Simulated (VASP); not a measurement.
Level of theory: LDA (Ceperley-Alder, Perdew-Zunger), VASP's LDA PAW potentials (set 64) (plane waves; VASP 6.6.1).

A VASP calculation is set up with these files.

**INCAR**
```
# general
SYSTEM   =  FeO
PREC     =  Accurate
ENCUT    =  400
LREAL    =  .FALSE.   # projection in real space or not
LASPH    =  .TRUE.

# electronic loop
EDIFF    =  1E-6
NELM     =  100
ALGO     =  Normal   # blocked Davidson
LMAXMIX  =  4

# smearing
ISMEAR   =  -1   # Fermi-Dirac
SIGMA    =  0.01

# spin
ISPIN    =  2
MAGMOM   =  4.0 -4.0 2*0.0

# ions
ISIF     =  2   # forces and stress, cell fixed

# output
LWAVE    =  .FALSE.
LCHARG   =  .FALSE.
LORBIT   =  11   # lm-projected
```

File POSCAR:
```
FeO
8.48680
  0.5000000000   0.2500000000   0.2500000000
  0.2500000000   0.5000000000   0.2500000000
  0.2500000000   0.2500000000   0.5000000000
Fe O
2 2
Direct
  0.0000000000   0.0000000000   0.0000000000
  0.5000000000   0.5000000000   0.5000000000
  0.2500000000   0.2500000000   0.2500000000
  0.7500000000   0.7500000000   0.7500000000
```

File KPOINTS:
```
K-points
0
Gamma
5 5 5
0 0 0
```

POTCAR, in this order: Fe O (LDA.64 set). Program: vasp_std.

At this cut-off the stress carries a Pulay error, which pulls relaxed volumes low.

Problem. Estimate the energy per atom (σ→0), cell moment, pressure, band gap (on the k-mesh).

Solution. 
The energy per atom (σ→0) is -8.246 eV/atom. The cell moment is 0.00 μB. The band gap (on the k-mesh) is none (metal, semimetal or under 0.01 eV) and the pressure is -15.78 GPa.

File OSZICAR:
```
...
DAV:  11    -0.329844001598E+02   -0.12412E-03   -0.16144E-02  2192   0.169E+00    0.227E-01
DAV:  12    -0.329842920025E+02    0.10816E-03   -0.72119E-04  1998   0.361E-01    0.178E-01
DAV:  13    -0.329841316615E+02    0.16034E-03   -0.91983E-04  2170   0.547E-01    0.726E-02
DAV:  14    -0.329841243108E+02    0.73507E-05   -0.11234E-04  2090   0.129E-01    0.325E-02
DAV:  15    -0.329841246736E+02   -0.36274E-06   -0.19663E-05  2022   0.942E-02    0.238E-02
DAV:  16    -0.329841227627E+02    0.19109E-05   -0.46647E-06  1368   0.548E-02    0.531E-03
DAV:  17    -0.329841230648E+02   -0.30208E-06   -0.21635E-06   916   0.204E-02
   1 F= -.32984123E+02 E0= -.32982286E+02  d E =-.367481E-02  mag=    -0.0000
```

The structure is a typed FeO crystal (Fm-3m). The cell was not relaxed at this level: its lattice was scaled by 0.98 beforehand, from a cubic lattice constant of 4.33 Å, and held fixed in the run. The k-mesh is coarse (spacing up to 0.49 per Å, 2π included), so the numbers may not be converged in it.
